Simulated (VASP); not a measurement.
OSZICAR of a VASP run on AlGaAs$_{2}$ (space group R3m):

File OSZICAR:
```
       N       E                     dE             d eps       ncg     rms          rms(c)
DAV:   1     0.933613921523E+02    0.93361E+02   -0.10463E+04  1088   0.146E+03
DAV:   2    -0.412388655702E+02   -0.13460E+03   -0.13254E+03  1283   0.312E+02
DAV:   3    -0.527623624679E+02   -0.11523E+02   -0.11378E+02  1409   0.862E+01
DAV:   4    -0.530384002420E+02   -0.27604E+00   -0.27581E+00  1353   0.134E+01
DAV:   5    -0.530450249267E+02   -0.66247E-02   -0.66234E-02  1615   0.191E+00    0.540E+00
DAV:   6    -0.509993483237E+02    0.20457E+01   -0.13117E+00  1384   0.160E+01    0.297E+00
DAV:   7    -0.489866739216E+02    0.20127E+01   -0.56680E-01  1215   0.593E+00    0.152E+00
DAV:   8    -0.497140467557E+02   -0.72737E+00   -0.72066E-01  1242   0.559E+00    0.515E-01
DAV:   9    -0.495858915291E+02    0.12816E+00   -0.96096E-02  1135   0.274E+00    0.399E-01
DAV:  10    -0.496856520957E+02   -0.99761E-01   -0.54123E-02  1195   0.176E+00    0.175E-01
DAV:  11    -0.497206529768E+02   -0.35001E-01   -0.34880E-02  1156   0.160E+00    0.995E-02
DAV:  12    -0.497213573312E+02   -0.70435E-03   -0.29854E-03  1241   0.595E-01    0.809E-02
DAV:  13    -0.497212265267E+02    0.13080E-03   -0.29918E-04  1391   0.150E-01    0.527E-02
DAV:  14    -0.497217545076E+02   -0.52798E-03   -0.80201E-04  1280   0.223E-01    0.124E-02
DAV:  15    -0.497219767398E+02   -0.22223E-03   -0.45983E-04  1183   0.224E-01    0.861E-03
DAV:  16    -0.497220818416E+02   -0.10510E-03   -0.30427E-05  1300   0.554E-02    0.773E-03
DAV:  17    -0.497220839708E+02   -0.21291E-05   -0.62669E-07  1228   0.790E-03    0.741E-03
DAV:  18    -0.497220939401E+02   -0.99693E-05   -0.21665E-05  1201   0.501E-02    0.650E-03
DAV:  19    -0.497221076376E+02   -0.13698E-04   -0.84596E-06  1156   0.308E-02    0.559E-03
DAV:  20    -0.497221079262E+02   -0.28858E-06   -0.19140E-06  1142   0.112E-02
   1 F= -.49722108E+02 E0= -.49722108E+02  d E =-.497221E+02
```

Problem. Which electronic solver shows in the log?

Solution. It is blocked Davidson (ALGO = Normal, or the opening steps of other solvers). The INCAR had ALGO = Normal.

Problem. Can the final energy be trusted as converged?

Solution. The run converged. It stopped with EDIFF = 1E-6, NELM = 100, NSW = 60 and EDIFFG = -0.02 after 1 ionic step (r2SCAN meta-GGA, plane waves, VASP's PBE PAW potentials (set 64)).

The structure comes from a computed database's AlGaAs2 entry (R3m); how it stands against other phases isn't given here. The run was set to relax both cell and atoms (ISIF = 3), and the starting structure already met the force threshold. The start is the result of an earlier pass.
